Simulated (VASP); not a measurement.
# TiGa2 (P4/mmm) in VASP: notebook

Runs on TiGa2. Level: PBE. Tasks: single point, relaxation of cell and atoms.

Program: VASP 6.6.1. These are calculated values, not measurements. Logs are shortened: lines on timing, memory, paths and dates and some standing lists are left out, and cuts for length are marked.

## Step 1: The cell of the first run

It takes space group P4/mmm (No. 123, tetragonal). Conventional cell: a = 3.628 Å, b = 3.628 Å, c = 5.244 Å, α = 90.00°, β = 90.00°, γ = 90.00°. Ti (site symmetry 4/mmm) has 6 Ga at 2.57 to 2.62 Å within 3.4 Å. Ga (site symmetry 4/mmm) has 2 Ti at 2.62 Å and 12 Ga at 3.63 to 3.67 Å within 3.7 Å. Ga (site symmetry 4/mmm) has 4 Ti at 2.57 Å within 3.4 Å.

The cell was generated, and may not be a known phase.

## Step 2: Single point, PBE

File INCAR:

```
ALGO     = Normal         # electronic algorithm
EDIFF    = 1E-6           # SCF threshold, eV
ENCUT    = 520            # plane-wave cutoff, eV
GGA      = PE             # functional
ISIF     = 2              # what is computed and relaxed
ISMEAR   = 0              # smearing method
LASPH    = True           # aspherical terms in the spheres
LCHARG   = False          # write CHGCAR
LREAL    = False          # projectors in reciprocal space
LWAVE    = False          # write WAVECAR
NBANDS   = 26             # bands
NELM     = 100            # most SCF steps
PREC     = Accurate       # precision mode
SIGMA    = 0.1            # smearing width, eV
```

File KPOINTS:

```
k-points
0
Gamma
  12 12 10
```

File POSCAR:

```
TiGa2
1.0
    3.6280078719      0.0000000000      0.0000000000
    0.0000000000      3.6280078719      0.0000000000
    0.0000000000      0.0000000000      5.2437698919
Ti Ga
1 2
Direct
    0.0000000000      0.0000000000      0.0000000000
    0.0000000000      0.0000000000      0.5000000000
    0.5000000000      0.5000000000      0.0000000000
```

Potentials or basis: VASP PAW PBE potentials, release 64 (Ti_sv, Ga_d).

The run is started by

```bash
$ cat potpaw_PBE.64/Ti_sv/POTCAR potpaw_PBE.64/Ga_d/POTCAR > POTCAR
$ mpirun -np 1 vasp_std > vasp.out
```

OUTCAR:

```text
EDIFF = 1E-6
   ENCUT = 520
   GGA = PE
   ISIF = 2
   ISMEAR = 0
   LASPH = True
   LREAL = False
   NELM = 100
   PREC = Accurate

 ion  position               nearest neighbor table
   1  0.000  0.000  0.000-   3 2.57   3 2.57   3 2.57   3 2.57   2 2.62   2 2.62
   2  0.000  0.000  0.500-   1 2.62   1 2.62
   3  0.500  0.500  0.000-   1 2.57   1 2.57   1 2.57   1 2.57

  LATTYP: Found a simple tetragonal cell.
 ALAT       =     3.6280078719
 C/A-ratio  =     1.4453579146

  Lattice vectors:

 A1 = (   3.6280078719,   0.0000000000,   0.0000000000)
 A2 = (   0.0000000000,   3.6280078719,   0.0000000000)
 A3 = (   0.0000000000,   0.0000000000,   5.2437698919)

Analysis of symmetry for initial positions (statically):
=====================================================================
 Subroutine PRICEL returns:
 Original cell was already a primitive cell.

 Routine SETGRP: Setting up the symmetry group for a
 simple tetragonal supercell.

 Subroutine GETGRP returns: Found 16 space group operations
 (whereof 16 operations were pure point group operations)
 out of a pool of 16 trial point group operations.

The static configuration has the point symmetry D_4h.

Analysis of symmetry for dynamics (positions and initial velocities):
=====================================================================
 Subroutine PRICEL returns:
 Original cell was already a primitive cell.

 Routine SETGRP: Setting up the symmetry group for a
 simple tetragonal supercell.

 Subroutine GETGRP returns: Found 16 space group operations
 (whereof 16 operations were pure point group operations)
 out of a pool of 16 trial point group operations.

The dynamic configuration has the point symmetry D_4h.

 Subroutine INISYM returns: Found 16 space group operations
 (whereof 16 operations are pure point group operations),
 and found     1 'primitive' translations

----------------------------------------------------------------------------------------

                                     Primitive cell

  volume of cell :      69.0208
[... 82 lines left out ...]
   PREC   = accura    normal or accurate (medium, high low for compatibility)
   ISTART =      0    job   : 0-new  1-cont  2-samecut
   ICHARG =      2    charge: 1-file 2-atom 10-const
   ISPIN  =      1    spin polarized calculation?
   LNONCOLLINEAR =      F non collinear calculations
   LSORBIT =      F    spin-orbit coupling
   LASPH  =      T    aspherical Exc in radial PAW
   ENCUT  =  520.0 eV  38.22 Ry    6.18 a.u.   6.75  6.75  9.75*2*pi/ulx,y,z
   NELM   =    100;   NELMIN=  2; NELMDL= -5     # of ELM steps
   EDIFF  = 0.1E-05   stopping-criterion for ELM
   LREAL  =      F    real-space projection
   EDIFFG = 0.1E-04   stopping-criterion for IOM
   NSW    =      0    number of steps for IOM
   IBRION =     -1    ionic relax: 0-MD 1-quasi-New 2-CG
   NFREE  =      0    steps in history (QN), initial steepest desc. (CG)
   ISIF   =      2    stress and relaxation
   ISYM   =      2    0-nonsym 1-usesym 2-fastsym
   POTIM  = 0.5000    time-step for ionic-motion
   TEBEG  =    0.0;   TEEND  =   0.0 temperature during run
   PSTRESS=    0.0 pullay stress
   NELECT =      38.0000    total number of electrons
   NUPDOWN=      -1.0000    fix difference up-down
   EMIN   =  10.00;   EMAX   =-10.00  energy-range for DOS
   EFERMI =   0.00;   METHOD = LEGACY
   ISMEAR =     0;   SIGMA  =   0.10  broadening in eV -4-tet -1-fermi 0-gaus
   EFERMI_NEDOS =   21; number of points for ismear=-14 and -15
   IALGO  =     38    algorithm
   IMIX   =      4    mixing-type and parameters
     AMIX     =   0.40;   BMIX     =  1.00
     AMIX_MAG =   1.60;   BMIX_MAG =  1.00
  volume/ion in A,a.u.               =      23.01       155.26
  Fermi-wavevector in a.u.,A,eV,Ry     =   1.341764  2.535566 24.494971  1.800330
  Thomas-Fermi vector in A             =   2.469971
   LORBIT       =      0    0 simple, 1 ext, 2 COOP (PROOUT), +10 PAW based schemes
   GGA     = PE    functional components
   LHFCALC =     F    Hartree Fock is set to
   AEXX    =    0.0000 exact exchange contribution
   IVDW    =     0    specifies the selected vdW correction
   LEPSILON=     F    determine dielectric tensor
   LRPA    =     F    only Hartree local field effects (RPA)
 non-spin polarized calculation
 Gauss-broadening in eV      SIGMA  =   0.10
  energy-cutoff  :      520.00
  volume of cell :       69.02
 maximum number of plane-waves:      1900
 NGX is ok and might be reduce to    28
   NGX = 13   NGY = 13   NGZ = 19

 number of electron      37.9999976 magnetization

 Free energy of the ion-electron system (eV)
  ---------------------------------------------------
  ext. energy  EPLUGINS =         0.00000000
  ---------------------------------------------------
  free energy    TOTEN  =       -12.82792779 eV

  energy without entropy =      -12.81362234  energy(sigma->0) =      -12.82077506

 E-fermi :   3.8900     XC(G=0):  -9.8700

 val. band max:        3.8892932313   @ k =   0.0833   0.0000   0.0000
 cond. band min:       3.8950315945   @ k =   0.0833   0.0000   0.1000
 fundamental gap:      0.0057383632
 Fermi energy:         3.8900110796

 k-point     1 :       0.0000    0.0000    0.0000
  band No.  band energies     occupation
      1     -52.6831      2.00000
      2     -29.0734      2.00000
      3     -28.8947      2.00000
      4     -28.8947      2.00000
      5     -10.7506      2.00000
      6     -10.7115      2.00000
[... 685 lines left out ...]
     25       7.4912      0.00000
     26       7.8378      0.00000

 [... further k-points ...]

------------------------ aborting loop because EDIFF is reached ----------------------------------------

  FORCE on cell =-STRESS in cart. coord.  units (eV):
  Direction    XX          YY          ZZ          XY          YZ          ZX
  --------------------------------------------------------------------------------------
  -------------------------------------------------------------------------------------
  Total        0.0272617      0.0272617      0.0087673      0.0000000      0.0000000      0.0000000
  in kB        0.6328249      0.6328249      0.2035147      0.0000000      0.0000000      0.0000000
  external PRESSURE =       0.4897215 kB  Pullay stress =       0.0000000 kB

 VOLUME and BASIS-vectors are now :
 -----------------------------------------------------------------------------
  energy-cutoff  :      520.00
  volume of cell :       69.02
      direct lattice vectors                 reciprocal lattice vectors
     3.628007872  0.000000000  0.000000000     0.275633360  0.000000000  0.000000000
     0.000000000  3.628007872  0.000000000     0.000000000  0.275633360  0.000000000
     0.000000000  0.000000000  5.243769892     0.000000000  0.000000000  0.190702495

 POSITION                                       TOTAL-FORCE (eV/Angst)
 -----------------------------------------------------------------------------------
      0.00000      0.00000      0.00000         0.000000      0.000000      0.000000
      0.00000      0.00000      2.62188         0.000000      0.000000      0.000000
      1.81400      1.81400      0.00000         0.000000      0.000000      0.000000
 -----------------------------------------------------------------------------------
    total drift:                                0.000000      0.000000     -0.000000

  FREE ENERGIE OF THE ION-ELECTRON SYSTEM (eV)
  ---------------------------------------------------
  free  energy   TOTEN  =       -12.8279277883 eV

  energy  without entropy=      -12.8136223372  energy(sigma->0) =      -12.82077506
```

Wall time 4 min (1 thread of Intel Xeon Platinum 8259CL at 2.50GHz (Skylake/Cascade Lake), shared host); peak memory 0.38 GiB.

Results:

```
Free energy            : -12.8279 eV
Pressure               : 0.0 GPa
Band gap on the k mesh : zero (bands 19 and 20 overlap by 1.99 eV)
```

## Step 3: Relaxation of cell and atoms, PBE

File INCAR:

```
PREC     = Accurate       # precision mode
ENCUT    = 600            # plane-wave cutoff, eV
EDIFF    = 1E-7           # SCF threshold, eV
ISMEAR   = 0              # smearing method
SIGMA    = 0.1            # smearing width, eV
LREAL    = False          # projectors in reciprocal space
LASPH    = True           # aspherical terms in the spheres
NELM     = 100            # most SCF steps
ALGO     = Normal         # electronic algorithm
ISIF     = 3              # what is computed and relaxed
LWAVE    = False          # write WAVECAR
LCHARG   = False          # write CHGCAR
GGA      = PE             # functional
IBRION   = 2              # ionic algorithm
NSW      = 100            # ionic steps
EDIFFG   = -0.01          # ionic threshold
```

File KPOINTS:

```
Automatic mesh
0
Gamma
  12 12 10
```

File POSCAR:

```
TiGa2
1.0
    3.6272476162      0.0000000000      0.0000000000
    0.0000000000      3.6272476162      0.0000000000
    0.0000000000      0.0000000000      5.2373644583
Ti Ga
1 2
Direct
    0.0000000000      0.0000000000      0.0000000000
    0.0000000000      0.0000000000      0.5000000000
    0.5000000000      0.5000000000      0.0000000000
```

Potentials or basis: VASP PAW PBE potentials, release 64 (Ti_sv, Ga_d).

The run is started by

```bash
$ cat potpaw_PBE.64/Ti_sv/POTCAR potpaw_PBE.64/Ga_d/POTCAR > POTCAR
$ mpirun -np 1 vasp_std > vasp.out
```

It took 9.3 min on 1 thread of Intel Xeon Platinum 8259CL at 2.50GHz (Skylake/Cascade Lake), shared host; peak memory 0.43 GiB.

Results (log left out):

* Free energy: -12.8276 eV
* Relaxed volume: 23.03 Å³/atom
* Relaxed cell: a = 3.629 Å, b = 3.629 Å, c = 5.245 Å, α = 90.00°, β = 90.00°, γ = 90.00°
* Space group after relaxing (to 0.1 Å): P4/mmm (No. 123)
* Energy gained by relaxing: 0.0 meV/atom
* Ionic steps: 2
* Pressure after relaxing: 0.0 GPa
* Band gap on the k mesh: zero (bands 19 and 20 overlap by 1.99 eV)

Final structure:
```cif
data_structure
_symmetry_space_group_name_H-M 'P 1'
_symmetry_Int_Tables_number 1
_cell_length_a 3.6294
_cell_length_b 3.6294
_cell_length_c 5.2448
_cell_angle_alpha 90.000
_cell_angle_beta 90.000
_cell_angle_gamma 90.000
_cell_volume 69.09
loop_
_atom_site_label
_atom_site_type_symbol
_atom_site_fract_x
_atom_site_fract_y
_atom_site_fract_z
_atom_site_occupancy
Ti1 Ti 0.00000 0.00000 0.00000 1
Ga1 Ga 0.00000 0.00000 0.50000 1
Ga2 Ga 0.50000 0.50000 0.00000 1
```

Levels at points of the mesh, in eV from the Fermi level:
| k point | band 16 | band 17 | band 18 | band 19 | band 20 | band 21 | band 22 | band 23 |
| --- | --- | --- | --- | --- | --- | --- | --- | --- |
| (0.00, 0.00, 0.00) | -4.71 | -1.63 | 0.09 | 1.50 | 1.50 | 1.67 | 2.67 | 2.95 |
| (0.50, 0.00, 0.00) | -5.32 | -1.94 | -0.66 | -0.19 | 0.67 | 0.83 | 1.60 | 2.21 |
| (0.50, 0.50, 0.00) | -4.29 | -1.47 | -1.47 | 0.59 | 0.59 | 2.27 | 2.42 | 2.43 |
| (0.00, 0.00, 0.50) | -6.47 | -0.98 | 0.12 | 1.11 | 1.11 | 1.67 | 2.99 | 3.92 |
| (0.50, 0.00, 0.50) | -4.90 | -3.16 | -2.49 | -0.53 | -0.18 | 1.31 | 2.35 | 2.39 |
| (0.50, 0.50, 0.50) | -3.58 | -0.84 | -0.84 | -0.67 | -0.48 | -0.48 | 1.87 | 2.42 |

## Step 4: Single point, PBE

File INCAR:

```
SYSTEM = TiGa2
PREC = Accurate ; ENCUT = 520
EDIFF = 1E-6 ; ISMEAR = 0
SIGMA = 0.1 ; LREAL = .False.
LASPH = .True. ; NELM = 100
ALGO = Normal ; ISIF = 2
LWAVE = .False. ; LCHARG = .False.
GGA = PE ; NBANDS = 26
```

File KPOINTS:

```
regular mesh
0
Gamma
  12 12 10
  0 0 0
```

File POSCAR:

```
TiGa2
1.0
    3.6280078719      0.0000000000      0.0000000000
    0.0000000000      3.6280078719      0.0000000000
    0.0000000000      0.0000000000      5.2437698919
Ti Ga
1 2
Direct
    0.0000000000      0.0000000000      0.0000000000
    0.0000000000      0.0000000000      0.5000000000
    0.5000000000      0.5000000000      0.0000000000
```

The run is started by

```bash
$ cat potpaw_PBE.64/Ti_sv/POTCAR potpaw_PBE.64/Ga_d/POTCAR > POTCAR
$ mpirun -np 1 vasp_std > vasp.out
```

Run time: 4.4 min. Hardware: 1 thread of Intel Xeon Platinum 8259CL at 2.50GHz (Skylake/Cascade Lake), shared host; peak memory 0.38 GiB.

Results (log left out):

* Free energy: -12.8279 eV
* Pressure: 0.0 GPa
* Band gap on the k mesh: zero (bands 19 and 20 overlap by 1.99 eV)

Levels at points of the mesh, in eV from the Fermi level:
```
           k point  band 15  band 16  band 17  band 18  band 19  band 20  band 21  band 22  band 23  band 24
(0.00, 0.00, 0.00)    -8.11    -4.71    -1.63     0.09     1.50     1.50     1.68     2.67     2.95     2.95
(0.50, 0.00, 0.00)    -5.73    -5.32    -1.94    -0.66    -0.19     0.67     0.83     1.60     2.22     3.76
(0.50, 0.50, 0.00)    -4.82    -4.29    -1.47    -1.47     0.59     0.59     2.27     2.42     2.44     2.81
(0.00, 0.00, 0.50)    -7.14    -6.47    -0.98     0.12     1.11     1.11     1.68     2.99     3.92     3.92
(0.50, 0.00, 0.50)    -4.95    -4.90    -3.16    -2.50    -0.53    -0.18     1.31     2.36     2.39     6.25
(0.50, 0.50, 0.50)    -4.74    -3.58    -0.85    -0.85    -0.67    -0.48    -0.48     1.87     2.42     2.99
```
